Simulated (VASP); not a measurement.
VASP runs on LaSi$_{2}$Rh$_{3}$ (space group P1) share one base input (PBEsol GGA, plane waves, VASP's PBE PAW potentials (set 64)) and change the settings named in each case.

KPOINTS:
```
K-points
0
G
4 4 6
```

### INCAR
```
# general
SYSTEM =LaSi2Rh3
PREC   =Accurate
ENCUT  =300
LREAL  =.FALSE.   # projection in real space or not
LASPH  =.TRUE.   # aspherical one-centre terms

# electronic loop
EDIFF  =1E-6
NELM   =100
ALGO   =Normal   # blocked Davidson
LMAXMIX=6

# smearing
ISMEAR =-1
SIGMA  =0.1   # width (eV)

# functional
GGA    =PS

# ions
ISIF   =2   # forces and stress, cell fixed

# output
LWAVE  =.FALSE.
LCHARG =.FALSE.
```

File POSCAR:
```
LaSi2Rh3
5.620110
  1.0000000000   0.0000000000   0.0000000000
 -0.5000000000   0.8660253981   0.0000000000
  0.0000000000   0.0000000000   0.6486171979
La Si Rh
1 2 3
Cart
 -0.0020945000   0.0005551223   0.0023434539
  0.4945280000   0.2863997953   0.0057908543
  0.0000265000   0.5795710432   0.0022305945
  0.5060530000   0.0000796743   0.3245648027
  0.2487690000   0.4343914115   0.3180066342
 -0.2472820000   0.4310537496   0.3199894570
```

POTCAR, in this order: La Si Rh_pv (PBE.64 set). Program: vasp_std.

```csv
change,E(σ→0) (eV/atom),pressure (GPa),largest force (eV/Å),−TS (eV)
base run,-7.9111,-3.24,0.686,-0.0957
"GGA removed, POTCAR La Si Rh_pv (LDA.64 set)",-8.2819,-6.58,0.648,-0.0966
"GGA_COMPAT = .FALSE., LNONCOLLINEAR = .TRUE., LSORBIT = .TRUE., MAGMOM = 0.0 0.0 0.0 0.0 0.0 0.0 0.0 0.0 0.0 0.0 0.0 0.0 0.0 0.0 0.0 0.0 0.0 0.0, program vasp_ncl",-8.0351,-3.20,0.685,-0.0963
KPOINTS 4×4×5 Γ-centred mesh,-7.9332,-3.47,0.725,-0.0447
```
 Energies of different potentials or functionals have different zeros.  At 300 eV the pressure can carry a Pulay error. The k-mesh is not converged: going from 4×4×6 to 4×4×5 roughly halves −TS and moves the largest force about as much as LDA does, so the absolute values hold only for their mesh.

Left out are runs that ran out of time, are held back, or changed the cell or the kind of run, fixed moments of cells without a moment, rows past the twelfth, gaps on odd meshes, pressures of charged cells and columns that move by less than the noise.

The structure comes from a computed database's LaSi2Rh3 entry; how it stands against other phases isn't given here. The cell was not relaxed at this level, its atoms were moved at random.
